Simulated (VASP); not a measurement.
These are PBEsol GGA, VASP's PBE PAW potentials (set 64) (plane waves; VASP) values and carry that method's errors.

VASP input:

### KPOINTS
```
Regular mesh
0
Gamma
16 16 16
```

INCAR:
```
SYSTEM = NbC
PREC = Normal
ENCUT = 450
EDIFF = 1E-5
NELM = 100
ALGO = Fast
LREAL = .FALSE.
LASPH = .TRUE.
ISMEAR = 1
SIGMA = 0.1
GGA = PS
LMAXMIX = 4
LWAVE = .FALSE.
LCHARG = .FALSE.
NELMIN = 4
IBRION = 2
ISIF = 2
NSW = 20
EDIFFG = -0.03
```

File POSCAR:
```
NbC
1
    0.0000000000     2.2240704694     2.2240704694
    2.2240704694     0.0000000000     2.2240704694
    2.2240704694     2.2240704694     0.0000000000
Nb C
1 1
Direct
  0.0000000000   0.0000000000   0.0000000000
  0.5000000000   0.5000000000   0.5000000000
```

POTCAR, in this order: Nb_sv C (PBE.64 set). Program: vasp_std.

The run wrote:

File OSZICAR:
```
       N       E                     dE             d eps       ncg     rms          rms(c)
DAV:   1     0.129308042757E+03    0.12931E+03   -0.85928E+03  3488   0.127E+03
DAV:   2    -0.174600855063E+02   -0.14677E+03   -0.14076E+03  4008   0.451E+02
DAV:   3    -0.249758680431E+02   -0.75158E+01   -0.71981E+01  5036   0.830E+01
DAV:   4    -0.254290459258E+02   -0.45318E+00   -0.44356E+00  5232   0.207E+01
DAV:   5    -0.254479276631E+02   -0.18882E-01   -0.18819E-01  5404   0.337E+00    0.133E+01
RMM:   6    -0.217496789048E+02    0.36982E+01   -0.13096E+01  4080   0.266E+01    0.313E+00
RMM:   7    -0.218270091198E+02   -0.77330E-01   -0.16015E+00  4499   0.961E+00    0.233E+00
RMM:   8    -0.218423963895E+02   -0.15387E-01   -0.35724E-01  4859   0.418E+00    0.698E-01
RMM:   9    -0.218517434764E+02   -0.93471E-02   -0.22349E-01  4825   0.261E+00    0.543E-01
RMM:  10    -0.218543621467E+02   -0.26187E-02   -0.65434E-02  4467   0.222E+00    0.317E-01
RMM:  11    -0.218580742944E+02   -0.37121E-02   -0.44996E-02  4612   0.137E+00    0.192E-01
RMM:  12    -0.218596998610E+02   -0.16256E-02   -0.16243E-02  5184   0.770E-01    0.213E-01
RMM:  13    -0.218604519712E+02   -0.75211E-03   -0.10126E-02  5081   0.509E-01    0.225E-01
RMM:  14    -0.218608431675E+02   -0.39120E-03   -0.38405E-03  5045   0.405E-01    0.350E-01
RMM:  15    -0.218604428076E+02    0.40036E-03   -0.53262E-03  4463   0.939E-01    0.965E-01
RMM:  16    -0.218610270962E+02   -0.58429E-03   -0.27307E-03  4403   0.687E-01    0.507E-01
RMM:  17    -0.218611739871E+02   -0.14689E-03   -0.24924E-03  4639   0.719E-01    0.124E-01
RMM:  18    -0.218612287494E+02   -0.54762E-04   -0.87637E-04  4931   0.360E-01    0.274E-02
RMM:  19    -0.218612680133E+02   -0.39264E-04   -0.42420E-04  3982   0.111E-01    0.153E-02
RMM:  20    -0.218612857500E+02   -0.17737E-04   -0.18488E-04  3334   0.789E-02    0.139E-02
RMM:  21    -0.218613014174E+02   -0.15667E-04   -0.17239E-04  3127   0.693E-02    0.136E-02
RMM:  22    -0.218613077678E+02   -0.63505E-05   -0.63973E-05  2919   0.538E-02
   1 F= -.21861308E+02 E0= -.21861358E+02  d E =-.218613E+02
```

**OUTCAR**
```
------------------------ aborting loop because EDIFF is reached ----------------------------------------
  FORCE on cell =-STRESS in cart. coord.  units (eV):
  Direction    XX          YY          ZZ          XY          YZ          ZX
  --------------------------------------------------------------------------------------
  Total       -0.0432371     -0.0432371     -0.0432371      0.0000000     -0.0000000     -0.0000000
  in kB       -3.1484113     -3.1484113     -3.1484113      0.0000000     -0.0000000     -0.0000000
  external PRESSURE =      -3.1484113 kB  Pullay stress =       0.0000000 kB
  volume of cell :       22.00
      direct lattice vectors                 reciprocal lattice vectors
     0.000000000  2.224070469  2.224070469    -0.224813020  0.224813020  0.224813020
     2.224070469  0.000000000  2.224070469     0.224813020 -0.224813020  0.224813020
     2.224070469  2.224070469  0.000000000     0.224813020  0.224813020 -0.224813020
  FREE ENERGIE OF THE ION-ELECTRON SYSTEM (eV)
  ---------------------------------------------------
  free  energy   TOTEN  =       -21.8613077678 eV

  energy  without entropy=      -21.8614591483  energy(sigma->0) =      -21.86135823

 reached required accuracy - stopping structural energy minimisation
```
(Selected blocks of OUTCAR.)

At this cut-off the stress carries a Pulay error, which pulls relaxed volumes low.

The compound is NbC in the rock salt structure. It was relaxed first. The electron count is odd and the run is not spin-polarised, which forces a metal.
